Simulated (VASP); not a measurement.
These are PBEsol GGA, VASP's PBE PAW potentials (set 64) (plane waves; VASP) values and carry that method's errors.

VASP ran on this input.

**POSCAR**
```
ZrN
1
    0.0000000000     2.2771355140     2.2771355140
    2.2771355140     0.0000000000     2.2771355140
    2.2771355140     2.2771355140     0.0000000000
Zr N
1 1
Direct
  0.0000000000   0.0000000000   0.0000000000
  0.5000000000   0.5000000000   0.5000000000
```

**INCAR**
```
SYSTEM  =  ZrN
PREC  =  Accurate; ENCUT  =  520; LREAL  =  F
LASPH  =  T; ICHARG  =  11
EDIFF  =  1E-7; NELM  =  100; ALGO  =  Normal
LMAXMIX  =  4
ISMEAR  =  0; SIGMA  =  0.05
GGA  =  PS
LWAVE  =  F; LCHARG  =  F; LORBIT  =  11
```

### KPOINTS
```
k-points along high-symmetry lines
15
Line-mode
Reciprocal
  0.000000   0.000000   0.000000 ! GAMMA
  0.500000   0.000000   0.500000 ! X

  0.500000   0.000000   0.500000 ! X
  0.625000   0.250000   0.625000 ! U

  0.375000   0.375000   0.750000 ! K
  0.000000   0.000000   0.000000 ! GAMMA

  0.000000   0.000000   0.000000 ! GAMMA
  0.500000   0.500000   0.500000 ! L

  0.500000   0.500000   0.500000 ! L
  0.500000   0.250000   0.750000 ! W

  0.500000   0.250000   0.750000 ! W
  0.500000   0.000000   0.500000 ! X
```

POTCAR, in this order: Zr_sv N (PBE.64 set). Program: vasp_std. Read from the step before: CHGCAR.

The resulting files:

OSZICAR:
```
       N       E                     dE             d eps       ncg     rms          rms(c)
DAV:   1     0.128009460066E+03    0.12801E+03   -0.97471E+03  2168   0.141E+03
DAV:   2    -0.127078669824E+02   -0.14072E+03   -0.13474E+03  2516   0.370E+02
DAV:   3    -0.192361013399E+02   -0.65282E+01   -0.64270E+01  3328   0.718E+01
DAV:   4    -0.194053302527E+02   -0.16923E+00   -0.16835E+00  2760   0.104E+01
DAV:   5    -0.194089867375E+02   -0.36565E-02   -0.36531E-02  3072   0.130E+00
DAV:   6    -0.194090535553E+02   -0.66818E-04   -0.66818E-04  2804   0.137E-01
DAV:   7    -0.194090546025E+02   -0.10473E-05   -0.10488E-05  3024   0.135E-02
DAV:   8    -0.194090546216E+02   -0.19034E-07   -0.16969E-07  1876   0.139E-03
   1 F= -.19409055E+02 E0= -.19407124E+02  d E =-.386160E-02
```

OUTCAR:
```
 val. band max:       11.6387416754   @ k =   0.5000   0.1786   0.6786

 cond. band min:      11.6515482412   @ k =   0.0000   0.0000   0.0000



 k-point     1 :       0.0000    0.0000    0.0000
  band No.  band energies     occupation
      1     -37.3159      2.00000
      2     -14.9435      2.00000
      3     -14.9435      2.00000
      4     -14.9435      2.00000
      5      -4.2094      2.00000
      6       9.4198      2.00000
      7       9.4198      2.00000
      8       9.4198      2.00000
      9      11.6515      0.87897
     10      11.6515      0.87897
     11      11.6515      0.87897
     12      13.6972      0.00000

 k-point     2 :       0.0357    0.0000    0.0357
  band No.  band energies     occupation
      1     -37.3134      2.00000
      2     -14.9611      2.00000
      3     -14.9484      2.00000
      4     -14.9484      2.00000
      5      -4.1721      2.00000
      6       9.1612      2.00000
      7       9.3598      2.00000
      8       9.3598      2.00000
      9      11.5874      1.90370
     10      11.7733      0.00032
     11      11.7733      0.00032
     12      13.7163      0.00000

 k-point     3 :       0.0714    0.0000    0.0714
  band No.  band energies     occupation
      1     -37.3057      2.00000
      2     -15.0119      2.00000
      3     -14.9631      2.00000
      4     -14.9631      2.00000
      5      -4.0653      2.00000
      6       8.5536      2.00000
      7       9.2154      2.00000
      8       9.2154      2.00000
      9      11.4056      2.00000
     10      12.1007      0.00000
     11      12.1007      0.00000
     12      13.7731      0.00000

 k-point     4 :       0.1071    0.0000    0.1071
  band No.  band energies     occupation
      1     -37.2934      2.00000
      2     -15.0909      2.00000
      3     -14.9867      2.00000
      4     -14.9867      2.00000
      5      -3.9045      2.00000
      6       7.8420      2.00000
      7       9.0473      2.00000
...
```

The density is held fixed in this step, so its total energy and stress have no physical meaning.

The structure was generated: ZrN was put into the rock salt type (Fm-3m), which need not be its known phase. It was relaxed first, which changed the volume by -37 %. The electron count is odd and the run is not spin-polarised, which forces a metal.
